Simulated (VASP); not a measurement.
Here is the system:

```
Li2O
1.0
    1.81200     1.04616     2.65667
   -1.81200     1.04616     2.65667
    0.00000    -2.09232     2.65667
O Li
1 2
Direct
  0.00000   0.00000   0.00000
  0.25000   0.25000   0.25000
  0.75000   0.75000   0.75000
```

Calculation: LDA (Ceperley-Alder, Perdew-Zunger), VASP's LDA PAW potentials (set 64) (plane waves; VASP). Settings: 400 eV cut-off, 11×11×11 Γ-centred mesh, Gaussian smearing of 0.050 eV, potentials O Li_sv.

At this cut-off the stress carries a Pulay error, which pulls relaxed volumes low. Energy and stress use the plane-wave basis of the starting cell.

Task: The ions, cell shape and volume are relaxed. Give the cell that the relaxation ends in.

Result: 
```
Li2O
1.0
    1.59078     0.91844     2.56590
   -1.59078     0.91844     2.56590
    0.00000    -1.83688     2.56590
O Li
1 2
Direct
  0.00000   0.00000   0.00000
  0.25025   0.25025   0.25025
  0.74975   0.74975   0.74975
```
Space group R-3m (166), at a tolerance of 0.03 Å. This is nearly the cubic antifluorite structure (Fm-3m), the stable form of Li2O. The small rhombohedral distortion left is an artefact of keeping the plane-wave basis of the strongly distorted starting cell.

Task: How do energy and volume change from the first to the last step?

Result: The energy (σ→0) changes by -214.3 meV/atom and the volume by -25.6 %, in 10 ionic steps.

The structure comes from a measured Li2O entry of the Crystallography Open Database, whose conditions weren't checked. Its cell is much larger than that of ordinary antifluorite Li2O, so most of the contraction comes from this start and isn't LDA's error in the volume. This run relaxes it. Symmetry was kept, so distortions that lower it aren't found. The run is one of a series of settings (EDIFFG = -0.01, IBRION = 2, ISIF = 3, NSW = 50 against the base run), some of them coarse on purpose.
